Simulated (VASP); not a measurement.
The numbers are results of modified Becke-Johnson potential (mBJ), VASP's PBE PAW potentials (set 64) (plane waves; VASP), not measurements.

VASP ran on this input.

File POSCAR:
```
HgTe
1.0
  4.4719763453   0.0000000000   0.0000000000
  0.0000000000   4.4719763453   0.0000000000
  0.0000000000   0.0000000000   6.7773388579
Hg Te
2 2
Direct
  0.0000000000   0.0000000000   0.0000000000
  0.5000000000   0.5000000000   0.5000000000
  0.5000000000   0.0000000000   0.2500000000
  0.0000000000   0.5000000000   0.7500000000
```

INCAR:
```
SYSTEM = HgTe
PREC = Accurate
ENCUT = 400
EDIFF = 1E-6
NELM = 200
ALGO = Normal
LREAL = .FALSE.
LASPH = .TRUE.
ISMEAR = 0
SIGMA = 0.05
METAGGA = MBJ
LMIXTAU = .TRUE.
LMAXMIX = 6
LWAVE = .FALSE.
LCHARG = .FALSE.
LORBIT = 11
ISIF = 0
```

**KPOINTS_OPT**
```
k-points along high-symmetry lines
15
Line-mode
Reciprocal
  0.000000   0.000000   0.000000 ! GAMMA
  0.500000   0.500000   0.000000 ! S

  0.000000   0.000000   0.000000 ! GAMMA
  0.000000   0.000000   0.500000 ! Z

  0.000000   0.000000   0.000000 ! GAMMA
  0.500000   0.000000   0.000000 ! X

  0.000000   0.000000   0.000000 ! GAMMA
  0.000000   0.500000   0.000000 ! Y

  0.000000   0.000000   0.000000 ! GAMMA
  0.500000   0.000000   0.500000 ! U

  0.000000   0.000000   0.000000 ! GAMMA
  0.000000   0.500000   0.500000 ! T

  0.500000   0.500000   0.000000 ! S
  0.500000   0.500000   0.500000 ! R

  0.000000   0.000000   0.500000 ! Z
  0.500000   0.500000   0.500000 ! R
```

### KPOINTS
```
Automatic mesh
0
gamma
 7 7 5
```

POTCAR, in this order: Hg Te (PBE.64 set). Program: vasp_std. Read from the step before: WAVECAR.

Output of the run:

**OSZICAR**
```
       N       E                     dE             d eps       ncg     rms          rms(c)
DAV:   1     0.277809625275E+04    0.27781E+04   -0.26542E+00  1320   0.162E+01    0.576E+00
DAV:   2     0.277820111438E+04    0.10486E+00   -0.16265E+00  1320   0.731E+00    0.422E+00
DAV:   3     0.277843269438E+04    0.23158E+00   -0.17257E-01  1464   0.261E+00    0.343E+00
DAV:   4     0.277910160723E+04    0.66891E+00   -0.89395E-01  1332   0.702E+00    0.264E+00
DAV:   5     0.277891318232E+04   -0.18842E+00   -0.51554E-01  1320   0.574E+00    0.122E+00
DAV:   6     0.277910011313E+04    0.18693E+00   -0.18169E-02  1356   0.115E+00    0.132E-01
DAV:   7     0.277921749184E+04    0.11738E+00   -0.19750E-02  1338   0.744E-01    0.378E-01
DAV:   8     0.277919537672E+04   -0.22115E-01   -0.12314E-02  1398   0.626E-01    0.986E-02
DAV:   9     0.277922777977E+04    0.32403E-01   -0.19346E-03  1332   0.253E-01    0.509E-02
DAV:  10     0.277920088920E+04   -0.26891E-01   -0.64264E-04  1362   0.208E-01    0.140E-01
DAV:  11     0.277921369174E+04    0.12803E-01   -0.25010E-04  1344   0.145E-01    0.530E-02
DAV:  12     0.277922210196E+04    0.84102E-02   -0.85327E-05  1404   0.616E-02    0.213E-02
DAV:  13     0.277922540375E+04    0.33018E-02   -0.12527E-05  1524   0.225E-02    0.136E-02
DAV:  14     0.277922410761E+04   -0.12961E-02   -0.22745E-06  1096   0.129E-02    0.152E-02
DAV:  15     0.277922631585E+04    0.22082E-02   -0.22617E-06  1076   0.105E-02    0.226E-03
DAV:  16     0.277922745836E+04    0.11425E-02   -0.13602E-06   852   0.102E-02    0.533E-03
DAV:  17     0.277922749260E+04    0.34237E-04   -0.55803E-07   672   0.427E-03    0.311E-03
DAV:  18     0.277922747361E+04   -0.18991E-04   -0.42634E-08   660   0.119E-03    0.272E-03
DAV:  19     0.277922686410E+04   -0.60951E-03   -0.19642E-07   660   0.444E-03    0.128E-03
DAV:  20     0.277922698525E+04    0.12116E-03   -0.14185E-07   660   0.259E-03    0.994E-04
DAV:  21     0.277922691281E+04   -0.72447E-04   -0.11597E-08   660   0.681E-04    0.695E-04
DAV:  22     0.277922688899E+04   -0.23813E-04   -0.20970E-09   660   0.333E-04    0.680E-04
DAV:  23     0.277922688759E+04   -0.14033E-05   -0.43266E-10   660   0.150E-04    0.652E-04
DAV:  24     0.277922686876E+04   -0.18830E-04   -0.12581E-08   660   0.887E-04    0.503E-04
DAV:  25     0.277922684926E+04   -0.19503E-04   -0.17683E-09   660   0.334E-04    0.288E-04
DAV:  26     0.277922681316E+04   -0.36100E-04   -0.46604E-10   660   0.159E-04    0.875E-05
DAV:  27     0.277922679359E+04   -0.19570E-04   -0.27281E-10   660   0.137E-04    0.559E-05
DAV:  28     0.277922679254E+04   -0.10455E-05   -0.13556E-10   660   0.721E-05    0.548E-05
DAV:  29     0.277922679161E+04   -0.93116E-06   -0.24854E-11   660   0.359E-05
   1 F= 0.27792268E+04 E0= 0.27792270E+04  d E =-.321909E-03
       N       E                     dE             ncg
       N       E                     dE             ncg
       N       E                     dE             ncg
       N       E                     dE             ncg
```

OUTCAR:
```
------------------------ aborting loop because EDIFF is reached ----------------------------------------
  volume of cell :      135.54
      direct lattice vectors                 reciprocal lattice vectors
     4.471976345  0.000000000  0.000000000     0.223614779  0.000000000  0.000000000
     0.000000000  4.471976345  0.000000000     0.000000000  0.223614779  0.000000000
     0.000000000  0.000000000  6.777338858     0.000000000  0.000000000  0.147550539
 POSITION                                       TOTAL-FORCE (eV/Angst)
 -----------------------------------------------------------------------------------
      0.00000      0.00000      0.00000         0.000000      0.000000     -0.000000
      2.23599      2.23599      3.38867         0.000000     -0.000000     -0.000000
      2.23599      0.00000      1.69433        -0.000000      0.000000      0.000000
      0.00000      2.23599      5.08300        -0.000000     -0.000000      0.000000
 -----------------------------------------------------------------------------------
    total drift:                                0.000000      0.000000     -0.000000
  FREE ENERGIE OF THE ION-ELECTRON SYSTEM (eV)
  ---------------------------------------------------
  free  energy   TOTEN  =      2779.2267916108 eV

  energy  without entropy=     2779.2271135197  energy(sigma->0) =     2779.22695257

     CMBJ =    1.0000

     CMBJA=   -0.0120

     CMBJB=    1.0230

     CMBJE=    0.5000

    CMBJ =    1.2598

 total charge

# of ion       s       p       d       tot
------------------------------------------
    1        0.663   0.387   9.337  10.387
    2        0.663   0.387   9.337  10.387
    3        1.357   2.082   0.034   3.473
    4        1.357   2.082   0.034   3.473
--------------------------------------------------
tot          4.042   4.938  18.741  27.721
```
(Selected blocks of OUTCAR.)

File OUTCAR:
```
 val. band max:        3.3267280067   @ k =   0.0000   0.0000   0.0000

 cond. band min:       4.3531921906   @ k =   0.1429   0.0000   0.0000


 Fermi energy:         3.3331902532

 k-point     1 :       0.0000    0.0000    0.0000
  band No.  band energies     occupation
      1      -8.4637      2.00000
      2      -7.7878      2.00000
      3      -4.0643      2.00000
      4      -4.0439      2.00000
      5      -4.0439      2.00000
      6      -3.7753      2.00000
      7      -3.7251      2.00000
      8      -3.7251      2.00000
      9      -3.5234      2.00000
     10      -3.4924      2.00000
     11      -3.4463      2.00000
     12      -3.1251      2.00000
     13      -2.0561      2.00000
     14       1.3204      2.00000
     15       1.3204      2.00000
     16       3.0633      2.00000
     17       3.2641      1.94942
     18       3.3267      1.14503
     19       3.3267      1.14503
     20       5.9199      0.00000
     21       6.6329      0.00000
     22       7.9097      0.00000

 k-point     2 :       0.1429    0.0000    0.0000
  band No.  band energies     occupation
      1      -8.3992      2.00000
      2      -7.7863      2.00000
      3      -4.0462      2.00000
      4      -4.0284      2.00000
      5      -4.0098      2.00000
      6      -3.8132      2.00000
      7      -3.7418      2.00000
      8      -3.6632      2.00000
      9      -3.5167      2.00000
     10      -3.4998      2.00000
     11      -3.4602      2.00000
     12      -3.0637      2.00000
     13      -2.0476      2.00000
     14       0.9572      2.00000
     15       1.4445      2.00000
     16       1.9463      2.00000
     17       2.7870      2.00000
     18       3.2667      1.94013
     19       4.3532      0.00000
     20       6.1200      0.00000
     21       7.1730      0.00000
     22       7.6943      0.00000

 k-point     3 :       0.2857    0.0000    0.0000
  band No.  band energies     occupation
      1      -8.2315      2.00000
...
```

mBJ is a potential without an energy functional, so only the levels count. Unless said otherwise, spin-orbit coupling is left out, though it shifts the bands of the heavy elements here.

The band edges that VASP prints here don't bound a gap: bands 18 and 19 touch at Γ and are both partly filled, so the gap is zero at this level.

The compound is HgTe in the zinc blende structure. This cell is a film held at an in-plane strain of -3 % and -3 %.
